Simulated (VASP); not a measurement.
Consider the following.

```
Ca
1.0
    0.00000     2.78630     2.78630
    2.78630     0.00000     2.78630
    2.78630     2.78630     0.00000
Ca
1
Direct
  0.00000   0.00000   0.00000
```

Method: r2SCAN meta-GGA, VASP's PBE PAW potentials (set 64) (plane waves; VASP). Settings: 480 eV cut-off, 10×10×10 Γ-centred mesh, first-order Methfessel-Paxton smearing of 0.10 eV, potentials Ca_sv.

Energy and stress use the plane-wave basis of the starting cell.

Question: The ions, cell shape and volume at an external pressure of 10.0 GPa are relaxed. What does this cell relax into?

Answer: 
```
Ca
1.0
    0.00000     2.48439     2.48439
    2.48439     0.00000     2.48439
    2.48439     2.48439     0.00000
Ca
1
Direct
  0.00000   0.00000   0.00000
```
Space group Fm-3m (225), at a tolerance of 0.03 Å.

Question: How do energy and volume change from the first to the last step?

Answer: The energy (σ→0) changes by +319.4 meV/atom and the volume by -29.1 %, in 3 ionic steps.

The compound is Ca in the fcc structure. This run relaxes it under an external pressure of 10 GPa. Symmetry was kept, so distortions that lower it aren't found.
